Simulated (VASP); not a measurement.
Computed with PBE GGA with D3 dispersion (zero damping), VASP's PBE PAW potentials (set 64) (plane waves; VASP).

VASP ran on this input.

### INCAR
```
! general
SYSTEM   =  InSb
PREC     =  Accurate
ENCUT    =  520
LREAL    =  .False.
LASPH    =  .True.
ICHARG   =  11

! electronic loop
EDIFF    =  1E-7
NELM     =  100
ALGO     =  Normal
LMAXMIX  =  4

! smearing
ISMEAR   =  0
SIGMA    =  0.05

! functional
GGA      =  PE
IVDW     =  11

! output
LWAVE    =  .False.
LCHARG   =  .False.
LORBIT   =  11
```

### KPOINTS
```
k-points along high-symmetry lines
15
Line-mode
Reciprocal
  0.000000   0.000000   0.000000 ! GAMMA
 -0.500000  -0.500000   0.000000 ! X

 -0.500000  -0.500000   0.000000 ! X
 -0.375000  -0.375000   0.250000 ! U

 -0.375000  -0.000000   0.375000 ! K
  0.000000   0.000000   0.000000 ! GAMMA

  0.000000   0.000000   0.000000 ! GAMMA
  0.000000   0.000000   0.500000 ! L

  0.000000   0.000000   0.500000 ! L
 -0.500000  -0.250000   0.250000 ! W

 -0.500000  -0.250000   0.250000 ! W
 -0.500000  -0.500000   0.000000 ! X
```

File POSCAR:
```
InSb
1
    0.0000000000     3.2872551567     3.2872551567
    3.2872551567     0.0000000000     3.2872551567
    3.2872551567     3.2872551567     0.0000000000
In Sb
1 1
Direct
  0.0000000000   1.0000000000   0.0000000000
  0.2500000000   0.2500000000   0.2500000000
```

POTCAR, in this order: In_d Sb (PBE.64 set). Program: vasp_std. Read from the step before: CHGCAR.

Output

**OSZICAR**
```
       N       E                     dE             d eps       ncg     rms          rms(c)
DAV:   1     0.110689142768E+03    0.11069E+03   -0.81095E+03  2340   0.136E+03
DAV:   2     0.190744430859E+01   -0.10878E+03   -0.10623E+03  2455   0.306E+02
DAV:   3    -0.552094642233E+01   -0.74284E+01   -0.73115E+01  3060   0.866E+01
DAV:   4    -0.572602806688E+01   -0.20508E+00   -0.20471E+00  2931   0.170E+01
DAV:   5    -0.573507882646E+01   -0.90508E-02   -0.90501E-02  3359   0.285E+00
DAV:   6    -0.573530465376E+01   -0.22583E-03   -0.22583E-03  3020   0.398E-01
DAV:   7    -0.573531123111E+01   -0.65774E-05   -0.65774E-05  3415   0.680E-02
DAV:   8    -0.573531132521E+01   -0.94092E-07   -0.94230E-07  2945   0.881E-03
   1 F= -.61804988E+01 E0= -.61789603E+01  d E =-.307709E-02
```

**OUTCAR**
```
 val. band max:        4.6514808523   @ k =   0.0000   0.0000   0.0000

 cond. band min:       4.8820444900   @ k =   0.0000   0.0000   0.0357



 k-point     1 :       0.0000    0.0000    0.0000
  band No.  band energies     occupation
      1      -9.8654      2.00000
      2      -9.8654      2.00000
      3      -9.8654      2.00000
      4      -9.7920      2.00000
      5      -9.7920      2.00000
      6      -5.7954      2.00000
      7       4.2132      2.00000
      8       4.6515      1.45490
      9       4.6515      1.45490
     10       4.6515      1.45489
     11       7.6165      0.00000
     12       7.6165      0.00000
     13       7.6165      0.00000

 k-point     2 :      -0.0357   -0.0357    0.0000
  band No.  band energies     occupation
      1      -9.8663      2.00000
      2      -9.8650      2.00000
      3      -9.8650      2.00000
      4      -9.7921      2.00000
      5      -9.7919      2.00000
      6      -5.7808      2.00000
      7       3.8811      2.00000
      8       4.5983      1.96510
      9       4.5983      1.96510
     10       4.9783      0.00000
     11       7.5596      0.00000
     12       7.6884      0.00000
     13       7.6884      0.00000

 k-point     3 :      -0.0714   -0.0714    0.0000
  band No.  band energies     occupation
      1      -9.8691      2.00000
      2      -9.8636      2.00000
      3      -9.8636      2.00000
      4      -9.7925      2.00000
      5      -9.7916      2.00000
      6      -5.7371      2.00000
      7       3.3981      2.00000
      8       4.4535      2.00000
      9       4.4535      2.00000
     10       5.4410      0.00000
     11       7.4128      0.00000
     12       7.8892      0.00000
     13       7.8892      0.00000

 k-point     4 :      -0.1071   -0.1071    0.0000
  band No.  band energies     occupation
      1      -9.8735      2.00000
      2      -9.8614      2.00000
      3      -9.8614      2.00000
      4      -9.7933      2.00000
...
```

The density is held fixed in this step, so its total energy and stress have no physical meaning. Unless said otherwise, spin-orbit coupling is left out, though it shifts the bands of the heavy elements here.

The compound is InSb in the zinc blende structure. It was relaxed first. The band edges printed at the top of OUTCAR don't make a gap: bands 8 to 10 meet at Γ, where they are partly filled, so the gap at this level is zero. Real InSb is a semiconductor with a small gap, which PBE misses.
